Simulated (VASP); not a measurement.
VASP ran on this input.

INCAR:
```
SYSTEM = SrSe
PREC = Accurate
ENCUT = 400
EDIFF = 1E-6
NELM = 40
ALGO = Normal
LREAL = .FALSE.
LASPH = .TRUE.
ISMEAR = 0
SIGMA = 0.05
GGA = PE
LMAXMIX = 4
LWAVE = .FALSE.
LCHARG = .FALSE.
ISIF = 2
```

### KPOINTS
```
Automatic mesh
0
Gamma
6 6 6
0 0 0
```

### POSCAR
```
SrSe
1
    0.0000000000     3.1200000000     3.1200000000
    3.1200000000     0.0000000000     3.1200000000
    3.1200000000     3.1200000000     0.0000000000
Sr Se
1 2
Direct
  0.0000000000   0.0000000000   0.0000000000
  0.5000000000   0.5000000000   0.5000000000
  0.5500000000   0.5500000000   0.5500000000
```

POTCAR, in this order: Sr_sv Se (PBE.64 set). Program: vasp_std.

Q: Does this input run properly? What does VASP do?

A: There is a fault: one atom is typed twice, on or next to the same site. The run ends without an error.

### standard output
```
 POSCAR found type information on POSCAR SrSe
 POSCAR found :  2 types and       3 ions
 Reading from existing POTCAR
 Reading from existing POTCAR
 LDA part: xc-table for (Slater+PW92), standard interpolation

 -----------------------------------------------------------------------------
|                                                                             |
|           W    W    AA    RRRRR   N    N  II  N    N   GGGG   !!!           |
|           W    W   A  A   R    R  NN   N  II  NN   N  G    G  !!!           |
|           W    W  A    A  R    R  N N  N  II  N N  N  G       !!!           |
|           W WW W  AAAAAA  RRRRR   N  N N  II  N  N N  G  GGG   !            |
|           WW  WW  A    A  R   R   N   NN  II  N   NN  G    G                |
|           W    W  A    A  R    R  N    N  II  N    N   GGGG   !!!           |
|                                                                             |
|     The distance between some ions is very small. Please check the          |
|     nearest-neighbor list in the OUTCAR file.                               |
|     I HOPE YOU KNOW WHAT YOU ARE DOING!                                     |
|                                                                             |
 -----------------------------------------------------------------------------

 POSCAR, INCAR and KPOINTS ok, starting setup
 WAVECAR not read
 entering main loop
       N       E                     dE             d eps       ncg     rms          rms(c)
DAV:   1     0.660947371342E+03    0.66095E+03   -0.95916E+03   960   0.111E+03
DAV:   2     0.550731578181E+03   -0.11022E+03   -0.10877E+03  1400   0.226E+02
DAV:   3     0.544406960589E+03   -0.63246E+01   -0.62589E+01  1247   0.508E+01
DAV:   4     0.544171179794E+03   -0.23578E+00   -0.23528E+00  1593   0.987E+00
DAV:   5     0.544168825418E+03   -0.23544E-02   -0.23543E-02  1296   0.986E-01    0.311E+02
DAV:   6     0.549737566002E+03    0.55687E+01   -0.17147E+00  1135   0.782E+00    0.200E+02
DAV:   7     0.552938851865E+03    0.32013E+01   -0.12454E+00   967   0.112E+01    0.212E+01
DAV:   8     0.552984517577E+03    0.45666E-01   -0.12570E-01  1345   0.184E+00    0.137E+00
DAV:   9     0.552985510650E+03    0.99307E-03   -0.61226E-03  1293   0.463E-01    0.110E+00
DAV:  10     0.552985418996E+03   -0.91653E-04   -0.70572E-04  1512   0.195E-01    0.287E-01
DAV:  11     0.552985438924E+03    0.19928E-04   -0.62665E-05  1419   0.511E-02    0.595E-02
DAV:  12     0.552985437427E+03   -0.14968E-05   -0.89891E-06  1303   0.224E-02    0.326E-02
DAV:  13     0.552985436671E+03   -0.75624E-06   -0.64614E-07  1054   0.590E-03
   1 F= 0.55298544E+03 E0= 0.55298915E+03  d E =-.743549E-02
```

**OUTCAR**
```
------------------------ aborting loop because EDIFF is reached ----------------------------------------
  FORCE on cell =-STRESS in cart. coord.  units (eV):
  Direction    XX          YY          ZZ          XY          YZ          ZX
  --------------------------------------------------------------------------------------
  Total      309.4113133    309.4113133    309.4113133    307.8021070    307.8021070    307.8021070
  in kB     8161.1807006   8161.1807006   8161.1807006   8118.7355056   8118.7355056   8118.7355056
  external PRESSURE =    8161.1807006 kB  Pullay stress =       0.0000000 kB
  volume of cell :       60.74
      direct lattice vectors                 reciprocal lattice vectors
     0.000000000  3.120000000  3.120000000    -0.160256410  0.160256410  0.160256410
     3.120000000  0.000000000  3.120000000     0.160256410 -0.160256410  0.160256410
     3.120000000  3.120000000  0.000000000     0.160256410  0.160256410 -0.160256410
 POSITION                                       TOTAL-FORCE (eV/Angst)
 -----------------------------------------------------------------------------------
      0.00000      0.00000      0.00000         0.647707      0.647707      0.647707
      3.12000      3.12000      3.12000      -987.796740   -987.796740   -987.796740
      3.43200      3.43200      3.43200       987.149033    987.149033    987.149033
 -----------------------------------------------------------------------------------
    total drift:                                0.000160      0.000160      0.000160
  FREE ENERGIE OF THE ION-ELECTRON SYSTEM (eV)
  ---------------------------------------------------
  free  energy   TOTEN  =       552.9854366712 eV

  energy  without entropy=      552.9928721594  energy(sigma->0) =      552.98915442
```
(Selected blocks of OUTCAR.)

To mend it, correct POSCAR.
POSCAR:
```
SrSe
1
    0.0000000000     3.1200000000     3.1200000000
    3.1200000000     0.0000000000     3.1200000000
    3.1200000000     3.1200000000     0.0000000000
Sr Se
1 1
Direct
  0.0000000000   0.0000000000   0.0000000000
  0.5000000000   0.5000000000   0.5000000000
```
The mended run (PBE GGA, plane waves, VASP's PBE PAW potentials (set 64)) converges, and its OSZICAR ends with
```
   1 F= -.92625615E+01 E0= -.92625615E+01  d E =-.692061E-22
```
